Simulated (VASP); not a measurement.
These are r2SCAN meta-GGA, VASP's PBE PAW potentials (set 64) (plane waves; VASP) values and carry that method's errors.

Gaps are without spin-orbit coupling.

Task: Order these relaxed crystals by band gap, smallest first: BN, R3m (160); NaTlO, P6_3mc (186); ZnCdO2, P3m1 (156); CsCl, Pm-3m (221).

Result: ZnCdO2, P3m1 (156) (0.40 eV), NaTlO, P6_3mc (186) (1.35 eV), BN, R3m (160) (4.78 eV), CsCl, Pm-3m (221) (5.91 eV)
